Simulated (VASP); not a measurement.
Calculation: PBE GGA, VASP's PBE PAW potentials (set 64) (plane waves; VASP).

A VASP calculation is set up with these files.

INCAR:
```
! general
SYSTEM =Co
PREC   =Accurate
ENCUT  =480
LREAL  =.False.
LASPH  =.True.

! electronic loop
EDIFF  =1E-7
NELM   =100
ALGO   =Normal
LMAXMIX=4

! smearing
ISMEAR =1
SIGMA  =0.1

! functional
GGA    =PE

! spin
ISPIN  =2
MAGMOM =2*1.6

! ions
ISIF   =2

! output
LWAVE  =.False.
LCHARG =.False.
LORBIT =10
```

### KPOINTS
```
Automatic mesh
0
Gamma
16 16 8
0 0 0
```

**POSCAR**
```
Co
2.4809470
  0.5018808646  -0.8649368337   0.0000000000
  0.5018808646   0.8649368337   0.0000000000
  0.0000000000   0.0000000000   1.6135303298
Co
2
Cartesian
  0.5018808646   0.2883128545   0.4033825825
  0.5018808646  -0.2883128545   1.2101477474
```

POTCAR, in this order: Co (PBE.64 set). Program: vasp_std.

The resulting files:

File OSZICAR:
```
       N       E                     dE             d eps       ncg     rms          rms(c)
DAV:   1     0.774965389877E+02    0.77497E+02   -0.79607E+03 22324   0.151E+03
DAV:   2    -0.140925533962E+02   -0.91589E+02   -0.84870E+02 21963   0.251E+02
DAV:   3    -0.161563572678E+02   -0.20638E+01   -0.20108E+01 26429   0.533E+01
DAV:   4    -0.161881385902E+02   -0.31781E-01   -0.31774E-01 31533   0.503E+00
DAV:   5    -0.161883918500E+02   -0.25326E-03   -0.25326E-03 26720   0.430E-01    0.150E+01
DAV:   6    -0.144856070964E+02    0.17028E+01   -0.13371E+01 23475   0.748E+01    0.717E+00
DAV:   7    -0.141045824413E+02    0.38102E+00   -0.18286E+00 24602   0.267E+01    0.384E+00
DAV:   8    -0.140853278013E+02    0.19255E-01   -0.20222E-02 29921   0.160E+00    0.185E+00
DAV:   9    -0.140706239561E+02    0.14704E-01   -0.43457E-03 32583   0.120E+00    0.567E-01
DAV:  10    -0.140699557625E+02    0.66819E-03   -0.33883E-03 29574   0.824E-01    0.247E-01
DAV:  11    -0.140703046701E+02   -0.34891E-03   -0.47074E-04 30013   0.304E-01    0.287E-02
DAV:  12    -0.140703039616E+02    0.70842E-06   -0.10471E-05 25321   0.340E-02    0.151E-02
DAV:  13    -0.140703042427E+02   -0.28106E-06   -0.24574E-06 29399   0.236E-02    0.666E-03
DAV:  14    -0.140703038983E+02    0.34442E-06   -0.32741E-07 25513   0.736E-03    0.782E-04
DAV:  15    -0.140703038220E+02    0.76254E-07   -0.23013E-08 12175   0.209E-03
   1 F= -.14070304E+02 E0= -.14070688E+02  d E =0.115304E-02  mag=     3.1348
```

OUTCAR:
```
------------------------ aborting loop because EDIFF is reached ----------------------------------------
  FORCE on cell =-STRESS in cart. coord.  units (eV):
  Direction    XX          YY          ZZ          XY          YZ          ZX
  --------------------------------------------------------------------------------------
  Total        0.1391922      0.3058687      0.3654747      0.0000000      0.0000000      0.0000000
  in kB       10.4251173     22.9087262     27.3730544      0.0000000      0.0000000      0.0000000
  external PRESSURE =      20.2356326 kB  Pullay stress =       0.0000000 kB
  volume of cell :       21.39
      direct lattice vectors                 reciprocal lattice vectors
     1.245139825 -2.145862443  0.000000000     0.401561326 -0.233006548  0.000000000
     1.245139825  2.145862443  0.000000000     0.401561326  0.233006548  0.000000000
     0.000000000  0.000000000  4.003083231     0.000000000  0.000000000  0.249807446
 POSITION                                       TOTAL-FORCE (eV/Angst)
 -----------------------------------------------------------------------------------
      1.24514      0.71529      1.00077         0.000000      0.010559     -0.000000
      1.24514     -0.71529      3.00231         0.000000     -0.010559      0.000000
 -----------------------------------------------------------------------------------
    total drift:                                0.000000     -0.000000      0.000000
  FREE ENERGIE OF THE ION-ELECTRON SYSTEM (eV)
  ---------------------------------------------------
  free  energy   TOTEN  =       -14.0703038220 eV

  energy  without entropy=      -14.0714568608  energy(sigma->0) =      -14.07068817

 total charge

# of ion       s       p       d       tot
------------------------------------------
    1        0.494   0.532   7.276   8.302
    2        0.494   0.532   7.276   8.302
--------------------------------------------------
tot          0.988   1.065  14.552  16.604

 magnetization (x)

# of ion       s       p       d       tot
------------------------------------------
    1       -0.016  -0.057   1.659   1.586
    2       -0.016  -0.057   1.659   1.586
--------------------------------------------------
tot         -0.032  -0.114   3.319   3.172
```
(Selected blocks of OUTCAR.)

The compound is Co in the hcp structure. This cell was strained or had an atom moved on purpose.
